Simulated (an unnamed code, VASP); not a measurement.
## Te2Mo: VASP beside the unnamed code

Wanted: the spread between two codes on one cell, functional and k mesh. The cell is taken from a series of runs on this material, whose earlier steps may have relaxed, scaled, displaced or heated it; both programs get it as it stands.

Method: plane waves, with VASP 6.6.1 beside it; PBEsol, in the unnamed code.

### 1. The structure

The cell holds 3 atoms: 1 Mo and 2 Te. Its edges and angles: a = 3.567 Å, b = 3.567 Å, c = 30.424 Å, α = 90.0°, β = 90.0°, γ = 120.0°. Vacuum lies along c.

### 2. The unnamed code: zone-centre phonons, PBEsol

The unnamed code runs on its PAW soft_1 files.

Second derivatives magnify differences that forces hide, and they need a tight electronic threshold.

input.yaml reads:

```yaml
crystal:
  lattice:
    - [3.5667869402, 0.0, 0.0]
    - [-1.7833934701, 3.0889281001, 0.0]
    - [0.0, 0.0, 30.424]
  atoms:
    - { symbol: Mo, position: [0.0, 0.0, 0.328687878] }
    - { symbol: Te, position: [0.3333333333, 0.6666666667, 0.3878514154] }
    - { symbol: Te, position: [0.6666666667, 0.3333333333, 0.2695243406] }
  periodic: [true, true, false]
kpoints:
  mp_grid: { grid: [15, 15, 1] }
hamiltonian:
  xc: pbesol
  pseudopotentials: { kind: paw, paw: { folder: soft_1 }, xc_functional: pbe }
scf:
  occupations: { method: methfessel_paxton, width: 0.2 }
output:
  eigenvalues: true
phonons:
  method: dfpt
```

Run with:

```bash
$ dft run input.yaml --threads 4 --pin off --max-ram 16384MiB --backend cpu --events-out ev --progress --plain --runs-dir out
```

Numbers of over 12 decimals in the logs are rounded to 6 here.

What it wrote:

```text
Warning: crystal.symmetry: narrowed to the stabiliser of the run's FFT grids — unitary ops 12 → 6. A phonons.method: dfpt run fills in the rows of the dynamical matrix that it does not solve by its symmetry operations, which is exact only for operations that map its FFT grids onto themselves: filled in by any other, the frequencies could depend on the order in which like atoms are typed, or, by more than the grids' own error, on where the crystal sits among the grids' points. Excluded: 6 operations. The run can therefore solve more perturbations, solve them on more k-points, or both, and cost more. [rest of the remark cut]
Engine: dft, aarch64-unknown-linux-gnu
Pseudopotentials: kind: paw
Pseudopotential: Mo, paw, valence charge 14, recommended cutoff 420 eV (normal), soft_1/Mo.paw
Pseudopotential: Te, paw, valence charge 16, recommended cutoff 420 eV (normal), soft_1/Te.paw
Functional definition: PBEsol
  exchange = pbesol_x
  correlation = pbesol_c
Crystal: 3 atoms, lattice volume = 335.198 Å³
Basis set: ecut = 420 eV, 6455 PW (Γ), exchange–correlation on 48×48×432 points (8 copies of the dense FFT grid, shifted against one another)
Bands: 28, of which v1, the nominal top of the filled ones, is band 23 counted from 1 (22 counted from 0)
Symmetry: 12 space group operations
k-points: 64 of 225 (irreducible under 2 space group operations, time reversal used)
Non-local potential: Mo, projectors of the file, l = 0: 3, l = 1: 2, l = 2: 2, l = 3: 1
Non-local potential: Te, projectors of the file, l = 0: 2, l = 1: 2, l = 2: 2, l = 3: 1
PAW form: soft (Blöchl's): semilocal exchange-correlation on the pseudo side does not see the compensation charge
PAW frozen core: Mo, regenerated for the run's functional, and the local potential with it (the file was generated under x = pbe(κ = 0.804, μ = 0.219515), c = pbe(β = 0.066725))
PAW frozen core: Te, regenerated for the run's functional, and the local potential with it (the file was generated under x = pbe(κ = 0.804, μ = 0.219515), c = pbe(β = 0.066725))
PAW one-centre angular grid: Mo, 590 points (default); XC on 64 Gauss nodes
PAW one-centre angular grid: Te, 590 points (default); XC on 64 Gauss nodes
Initial density: superposition of atomic densities (neutral atoms: chi_scale 0, normalization atom)
Initial wavefunctions: pseudopotential atomic-orbital guess
Functional: x = pbesol(κ = 0.804, μ = 0.123457), c = pbesol(β = 0.046)
SCF iter   1: F=—  HF=-18701.646286 eV  |F-HF|=—  |Δ(HF+E_count)|=         —  Δρ=2.44e-2  dr2=2.80e0  ethr=3.10e-3  ⟨swp⟩=14.6  Hψ=13560  notcnv=0
preconditioner: auto → LDOS  [metal: Δε(μ)=0.054 eV  Ē_g=7.547 eV  σ=0.200 eV  W_gap=0.22  n_scr=18 (ndim 8)  ℏωp=8.6 eV  f_vac=0.740  D(μ)=1.23/eV (n_scr^D=6)  β→1.0]
SCF iter   2: F=—  HF=-18701.281283 eV  |F-HF|=—  |Δ(HF+E_count)|=   3.65e-1  S|Δr|=    0.00e0  Δρ=1.89e-2  dr2=1.64e0  ethr=3.10e-3  ⟨swp⟩=4.0  Hψ=4988  notcnv=0
SCF iter   3: F=—  HF=-18700.905802 eV  |F-HF|=—  |Δ(HF+E_count)|=   3.75e-1  S|Δr|=    0.00e0  Δρ=3.56e-3  dr2=6.86e-2  ethr=3.10e-3  ⟨swp⟩=4.0  Hψ=4687  notcnv=0
SCF iter   4: F=—  HF=-18700.894974 eV  |F-HF|=—  |Δ(HF+E_count)|=   1.08e-2  S|Δr|=    0.00e0  Δρ=6.77e-4  dr2=1.69e-3  ethr=1.49e-4  ⟨swp⟩=3.2  Hψ=3545  notcnv=0
SCF iter   5: F=—  HF=-18700.894568 eV  |F-HF|=—  |Δ(HF+E_count)|=   4.06e-4  S|Δr|=    0.00e0  Δρ=2.35e-4  dr2=4.69e-4  ethr=3.67e-6  ⟨swp⟩=3.5  Hψ=4307  notcnv=0
SCF iter   6: F=—  HF=-18700.894540 eV  |F-HF|=—  |Δ(HF+E_count)|=   2.86e-5  S|Δr|=    0.00e0  Δρ=4.94e-5  dr2=8.77e-6  ethr=1.02e-6  ⟨swp⟩=3.6  Hψ=3625  notcnv=0
SCF iter   7: F=—  HF=-18700.894551 eV  |F-HF|=—  |Δ(HF+E_count)|=   1.16e-5  S|Δr|=    0.00e0  Δρ=1.31e-5  dr2=3.91e-7  ethr=1.91e-8  ⟨swp⟩=3.8  Hψ=4150  notcnv=0
SCF iter   8: F=—  HF=-18700.894641 eV  |F-HF|=—  |Δ(HF+E_count)|=   8.91e-5  S|Δr|=    0.00e0  Δρ=2.37e-6  dr2=1.60e-8  ethr=8.50e-10  ⟨swp⟩=4.3  Hψ=4472  notcnv=0
SCF iter   9: F=—  HF=-18700.894641 eV  |F-HF|=—  |Δ(HF+E_count)|=   4.70e-8  S|Δr|=    0.00e0  Δρ=5.25e-7  dr2=9.25e-10  ethr=3.49e-11  ⟨swp⟩=3.9  Hψ=4332  notcnv=0
SCF iter  10: F=—  HF=-18700.894641 eV  |F-HF|=—  |Δ(HF+E_count)|=   3.94e-9  S|Δr|=    0.00e0  Δρ=1.22e-7  dr2=4.83e-11  ethr=2.01e-12  ⟨swp⟩=3.3  Hψ=3841  notcnv=0
SCF iter  11: F=-18700.894641 eV  HF=-18700.894641 eV  |F-HF|=6.91e-11  |Δ(HF+E_count)|=  9.97e-10  S|Δr|=    0.00e0  Δρ=2.70e-8  dr2=2.94e-12  ethr=1.00e-12  ⟨swp⟩=16.8  Hψ=14801  notcnv=0
SCF 1 converged in 11 iterations: F = -18700.894641 eV  dr2 = 2.94e-12
  greatest PAW one-centre occupation: 0.998 electrons in one spin orbital (limit 2), on the Mo atom at site 0 (counted from 0), in its partial waves of l = 0
DFPT response loops at Γ: preconditioner auto → none (partly filled bands, converged f_vac=0.745); β = 0.50; Broyden in place of MSR1
SCF converged after 11 iterations
Stability not checked: this state was not tested for a lower state beside it, because cold or Methfessel-Paxton smearing, or corrected tetrahedra, fill the levels in a way that the test cannot read (fill_not_monotonic; see scf.lower_state_search)
Free energy (F): -18700.894641 eV
Harris-Foulkes:  -18700.894641 eV  (|F-HF|=6.91e-11)
Internal energy: -18700.899796 eV  (E = F + TS)
E sigma→0 (E₀):  -18700.895929 eV
Entropy (-TS):   0.005155 eV (1.718 meV/atom)
Fermi energy:    -4.255943 eV
Step filling:    the computed levels leave a gap of 0.0000 eV = 0.0 smearing widths at the electron count; against every level under it full and every level over it empty, smearing changes F+E_penalty+E_count by +1.163 meV and its σ→0 estimate by -0.126 meV
--- Per-component energies (eV) ---
  E_band       = -1364.570477
  E_kinetic    = 766.573088
  E_local      = -104428.668473  (includes V_loc(G=0)·N_el)
  E_nonlocal   = 288.910618
  E_hartree    = 51692.788773
  E_xc         = -417.252081
  E_vxc        = -421.711824  (∫ρ·V_xc dr)
  E_paw        = -12342.824189  (= ΣΔE_a)
  E_vpaw       = -955.251398  (= ΣTr[D̂ρ^β])
  E_aug_tail   = 0.000215  (compensation charges beyond the density's cutoff)
  E_ewald      = 45738.613330
  E_core_change = 0.958922  (= ΣΔE_core)
  E_smearing   = 0.005155  (= −TS)
  E_closure    = -0.000000  (closes the sum)
  Σ components = -18700.894641   (vs F -18700.894641, Δ=0.00e0)
--- Band table (eV; the first three rows and the last of 64) ---
  k-point 0: bands = [... 19 lower, -6.8164, -5.3982, -5.1927, -5.1927, -3.2134, -3.2134, -0.8413, -0.8413, ... 1 higher]
  k-point 1: bands = [... 19 lower, -6.5130, -5.4534, -5.2943, -5.2838, -3.4319, -3.1694, -1.2812 (-1.2812°), -0.9453, ... 1 higher]
  k-point 2: bands = [... 19 lower, -6.3515, -5.8679, -5.4796, -5.3575, -3.7481, -3.1164, -2.0400, -1.1579, ... 1 higher]
  k-point 63: bands = [... 19 lower, -7.7846, -7.5464, -6.7184, -4.5818, -4.1800, -3.4261, -2.9432, -1.2710, ... 1 higher]
  ° read free of the cell's end (the report's vacuum.weakly_bound_levels)
--- Phonons (Γ-DFPT): 6 representative perturbations + reference, on 64 of 225 k-points (Σ response iterations 30) ---
  ASR residual: 5.930e-5 → 0.000e0 eV/Å²; symmetrization residual: 5.438e-5 eV/Å²
  The last average, over the group as it would stand without the narrowing to the FFT grids, took up to 7.222e-6 eV/Å² of the zone centre's force constants
  ASR residual per site (eV/Å²): 5.93e-5 4.57e-5 2.93e-5
  Γ frequencies (cm⁻¹): 0.00 0.00 0.00 112.30 112.30 157.05 165.81 165.81 252.66
  non-analytic LO–TO correction: not included (Born effective charges unavailable; polar crystals: no LO–TO splitting at Γ)
```

Elapsed: 2.4 min, on 4 threads of Arm Neoverse V1, shared host; peak memory 2.1 GiB.

Reading the cycles: dr2 is the Hartree energy of the density residual (eV), the measure of convergence; HF is the Harris–Foulkes estimate of the energy, which meets the free energy F at convergence.

(Continued in part 2 of 2.)

[Lines on the potential files, build, host, timing and source positions are cut from VASP's logs without a mark.]

[Logs are printed without paths, hosts, clocks, repeated set-up lines and the standing remarks that a program may print on its own settings, such as how far it seeks lower states.]

[Hosts, paths, dates, database ids (printed as entryN), source tags and the programs' standing remarks are cut or masked in the printed files.]

[VASP runs that did not converge can be left out without a line of their own.]
